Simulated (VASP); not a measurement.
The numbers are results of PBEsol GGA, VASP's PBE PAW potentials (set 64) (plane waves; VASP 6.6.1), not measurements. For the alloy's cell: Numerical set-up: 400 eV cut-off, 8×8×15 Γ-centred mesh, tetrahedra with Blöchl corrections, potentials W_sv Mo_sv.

```
end member  E (eV/atom)  V (Å³/atom)  gap (eV)
----------  -----------  -----------  --------
Mo (bcc)       -11.7769        15.33      0.00
W (bcc)        -13.8052        15.73      0.00
```

An ordered cell with a fraction 0.50 of the second end member relaxes to

```
MoW
1.0
   -3.13847     3.14001     3.14001
    3.13847    -3.14213     3.14213
    1.56923     1.57107    -1.57107
W Mo
2 2
Direct
  0.00000   0.00000   0.00000
  0.00000   0.50000   0.00000
  0.50000   0.00000   0.00000
  0.50000   0.50000   0.00000
```

Unless said otherwise, spin-orbit coupling is left out, though it shifts the bands of the heavy elements here.

**Question.** Estimate the mixing energy, the deviation from a linear volume and the gap.

**Answer.** Its energy is -12.7930 eV/atom, so the mixing energy is -2 meV/atom. The volume of 15.48 Å³/atom lies -0.3 % from the linear mean. The cell is without a gap at this level.
